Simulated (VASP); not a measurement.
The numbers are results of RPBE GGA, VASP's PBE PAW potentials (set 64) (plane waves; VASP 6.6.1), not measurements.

VASP ran on this input.

POSCAR:
```
K
5.424590
 -0.5000000011   0.5000000011   0.5000000011
  0.5000000011  -0.5000000011   0.5000000011
  0.5000000011   0.5000000011  -0.5000000011
K
1
Cart
  0.0000000000   0.0000000000   0.0000000000
```

**KPOINTS**
```
k-points along high-symmetry lines
15
Line-mode
Reciprocal
  0.000000   0.000000   0.000000 ! GAMMA
  0.500000  -0.500000   0.500000 ! H

  0.500000  -0.500000   0.500000 ! H
  0.000000  -0.000000   0.500000 ! N

  0.000000  -0.000000   0.500000 ! N
  0.000000   0.000000   0.000000 ! GAMMA

  0.000000   0.000000   0.000000 ! GAMMA
  0.250000   0.250000   0.250000 ! P

  0.250000   0.250000   0.250000 ! P
  0.500000  -0.500000   0.500000 ! H

  0.250000   0.250000   0.250000 ! P
  0.000000  -0.000000   0.500000 ! N
```

### INCAR
```
! general
SYSTEM=K
PREC  =Accurate
ENCUT =520   ! plane-wave cut-off (eV)
LREAL =.False.
LASPH =.True.   ! aspherical one-centre terms
ICHARG=11

! electronic loop
EDIFF =1E-7
NELM  =100   ! most electronic steps
ALGO  =Normal

! smearing
ISMEAR=0
SIGMA =0.05   ! width (eV)

! functional
GGA   =RP   ! RPBE

! output
LWAVE =.False.
LCHARG=.False.
LORBIT=11
```

POTCAR, in this order: K_sv (PBE.64 set). Program: vasp_std. Read from the step before: CHGCAR.

The resulting files:

**OSZICAR**
```
       N       E                     dE             d eps       ncg     rms          rms(c)
DAV:   1     0.473285863053E+02    0.47329E+02   -0.36402E+03  1440   0.850E+02
DAV:   2     0.486112776615E+00   -0.46842E+02   -0.46599E+02  1448   0.214E+02
DAV:   3    -0.992575408287E+00   -0.14787E+01   -0.14760E+01  2312   0.357E+01
DAV:   4    -0.102842876071E+01   -0.35853E-01   -0.35850E-01  2168   0.426E+00
DAV:   5    -0.102888297276E+01   -0.45421E-03   -0.45421E-03  2352   0.332E-01
DAV:   6    -0.102888665713E+01   -0.36844E-05   -0.36844E-05  2280   0.265E-02
DAV:   7    -0.102888667959E+01   -0.22460E-07   -0.22472E-07  2408   0.175E-03
   1 F= -.10288867E+01 E0= -.10279873E+01  d E =-.179884E-02
```

File OUTCAR:
```
 val. band max:        0.3964217856   @ k =   0.3571  -0.3571   0.3571

 cond. band min:       0.4171383518   @ k =   0.0714   0.0714   0.4286



 k-point     1 :       0.0000    0.0000    0.0000
  band No.  band energies     occupation
      1     -32.4662      2.00000
      2     -15.8785      2.00000
      3     -15.8785      2.00000
      4     -15.8785      2.00000
      5      -2.2060      2.00000
      6       4.0924      0.00000
      7       4.0924      0.00000
      8       4.0924      0.00000

 k-point     2 :       0.0357   -0.0357    0.0357
  band No.  band energies     occupation
      1     -32.4661      2.00000
      2     -15.8794      2.00000
      3     -15.8790      2.00000
      4     -15.8790      2.00000
      5      -2.1764      2.00000
      6       4.0532      0.00000
      7       4.0532      0.00000
      8       4.1104      0.00000

 k-point     3 :       0.0714   -0.0714    0.0714
  band No.  band energies     occupation
      1     -32.4659      2.00000
      2     -15.8817      2.00000
      3     -15.8802      2.00000
      4     -15.8802      2.00000
      5      -2.0879      2.00000
      6       3.9482      0.00000
      7       3.9485      0.00000
      8       4.1872      0.00000

 k-point     4 :       0.1071   -0.1071    0.1071
  band No.  band energies     occupation
      1     -32.4656      2.00000
      2     -15.8853      2.00000
      3     -15.8822      2.00000
      4     -15.8822      2.00000
      5      -1.9417      2.00000
      6       3.8046      0.00000
      7       3.8048      0.00000
      8       4.1540      0.00000

 k-point     5 :       0.1429   -0.1429    0.1429
  band No.  band energies     occupation
      1     -32.4652      2.00000
      2     -15.8897      2.00000
      3     -15.8849      2.00000
      4     -15.8849      2.00000
      5      -1.7399      2.00000
      6       3.6491      0.00000
      7       3.6491      0.00000
      8       3.7541      0.00000
...
```

The density is held fixed in this step, so its total energy and stress have no physical meaning. K is a metal: the printed band edges are no gap. They and the occupations come from filling the k-points of the path alone, so the true Fermi level has to be taken from a run on a uniform mesh.

The compound is K in the bcc structure. It was relaxed first, which changed the volume by +8 %.
